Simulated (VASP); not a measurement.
Calculation: PW91 GGA, VASP's PBE PAW potentials (set 64) (plane waves; VASP).

Input for VASP

### KPOINTS
```
K-points
0
Gamma
15 15 15
0 0 0
```

**POSCAR**
```
VN
2.0399670
  0.0000000000   1.0000000571   1.0000000571
  1.0000000571   0.0000000000   1.0000000571
  1.0000000571   1.0000000571   0.0000000000
V N
1 1
Cart
  0.0000000000   0.0000000000   0.0000000000
  1.0000000571   1.0000000571   1.0000000571
```

**INCAR**
```
SYSTEM=VN
PREC=Accurate; ENCUT=520; LREAL=.False.
LASPH=.True.
EDIFF=1E-7; NELM=100; ALGO=Normal
LMAXMIX=4
ISMEAR=1; SIGMA=0.1
GGA=91
ISIF=2
LWAVE=.False.; LCHARG=.False.
```

POTCAR, in this order: V_sv N (PBE.64 set). Program: vasp_std.

Output

File OUTCAR:
```
 ion  position               nearest neighbor table
   1  0.000  0.000  0.000-   2 2.04   2 2.04   2 2.04   2 2.04   2 2.04   2 2.04
   2  0.500  0.500  0.500-   1 2.04   1 2.04   1 2.04   1 2.04   1 2.04   1 2.04
  LATTYP: Found a face centered cubic cell.
 ALAT       =     4.0799342330
 Subroutine PRICEL returns:
 Original cell was already a primitive cell.
 Subroutine GETGRP returns: Found 48 space group operations
The static configuration has the point symmetry O_h .
The dynamic configuration has the point symmetry O_h .
 Subroutine INISYM returns: Found 48 space group operations
 Subroutine IBZKPT returns following result:
 Found    120 irreducible k-points:

 Following reciprocal coordinates:
            Coordinates               Weight
  0.000000  0.000000  0.000000      1.000000
  0.066667  0.000000  0.000000      8.000000
  0.133333  0.000000  0.000000      8.000000
  0.200000  0.000000  0.000000      8.000000
  0.266667  0.000000  0.000000      8.000000
  0.333333  0.000000  0.000000      8.000000
  0.400000  0.000000  0.000000      8.000000
  0.466667  0.000000  0.000000      8.000000
  0.066667  0.066667  0.000000      6.000000
...
```

### OSZICAR
```
       N       E                     dE             d eps       ncg     rms          rms(c)
DAV:   1     0.149012355135E+03    0.14901E+03   -0.10150E+04  3120   0.158E+03
DAV:   2    -0.172360689970E+02   -0.16625E+03   -0.16079E+03  3403   0.427E+02
DAV:   3    -0.245954418906E+02   -0.73594E+01   -0.72428E+01  3348   0.927E+01
DAV:   4    -0.247014089167E+02   -0.10597E+00   -0.10587E+00  3680   0.104E+01
DAV:   5    -0.247026821361E+02   -0.12732E-02   -0.12731E-02  3347   0.103E+00    0.316E+01
DAV:   6    -0.204386972801E+02    0.42640E+01   -0.32170E+01  3909   0.738E+01    0.970E+00
DAV:   7    -0.194750752657E+02    0.96362E+00   -0.80741E+00  3598   0.368E+01    0.104E+01
DAV:   8    -0.193569098795E+02    0.11817E+00   -0.80594E-01  3340   0.137E+01    0.133E+00
DAV:   9    -0.193333484025E+02    0.23561E-01   -0.65918E-02  3519   0.391E+00    0.318E-01
DAV:  10    -0.193327030459E+02    0.64536E-03   -0.51848E-03  3255   0.912E-01    0.305E-01
DAV:  11    -0.193325010519E+02    0.20199E-03   -0.13256E-03  3150   0.487E-01    0.118E-01
DAV:  12    -0.193324941152E+02    0.69368E-05   -0.31278E-04  3155   0.230E-01    0.673E-02
DAV:  13    -0.193324822869E+02    0.11828E-04   -0.42912E-05  3155   0.853E-02    0.822E-03
DAV:  14    -0.193324822236E+02    0.63273E-07   -0.64064E-07  3483   0.107E-02
   1 F= -.19332482E+02 E0= -.19332084E+02  d E =-.119379E-02
```

File OUTCAR:
```
------------------------ aborting loop because EDIFF is reached ----------------------------------------
  FORCE on cell =-STRESS in cart. coord.  units (eV):
  Direction    XX          YY          ZZ          XY          YZ          ZX
  --------------------------------------------------------------------------------------
  Total        1.0750742      1.0750742      1.0750742     -0.0000000     -0.0000000     -0.0000000
  in kB      101.4494085    101.4494085    101.4494085     -0.0000000     -0.0000000     -0.0000000
  external PRESSURE =     101.4494085 kB  Pullay stress =       0.0000000 kB
  volume of cell :       16.98
      direct lattice vectors                 reciprocal lattice vectors
     0.000000000  2.039967117  2.039967117    -0.245101990  0.245101990  0.245101990
     2.039967117  0.000000000  2.039967117     0.245101990 -0.245101990  0.245101990
     2.039967117  2.039967117  0.000000000     0.245101990  0.245101990 -0.245101990
  FREE ENERGIE OF THE ION-ELECTRON SYSTEM (eV)
  ---------------------------------------------------
  free  energy   TOTEN  =       -19.3324822236 eV

  energy  without entropy=      -19.3312884295  energy(sigma->0) =      -19.33208429
```
(Selected blocks of OUTCAR.)

The compound is VN in the rock salt structure, which distorts at low temperature. This cell is one point of a volume scan, at 0.97 of the reference volume. The run is not spin-polarised, so no magnetic state was tried. VASP warned that the highest band is occupied, so more bands are needed.
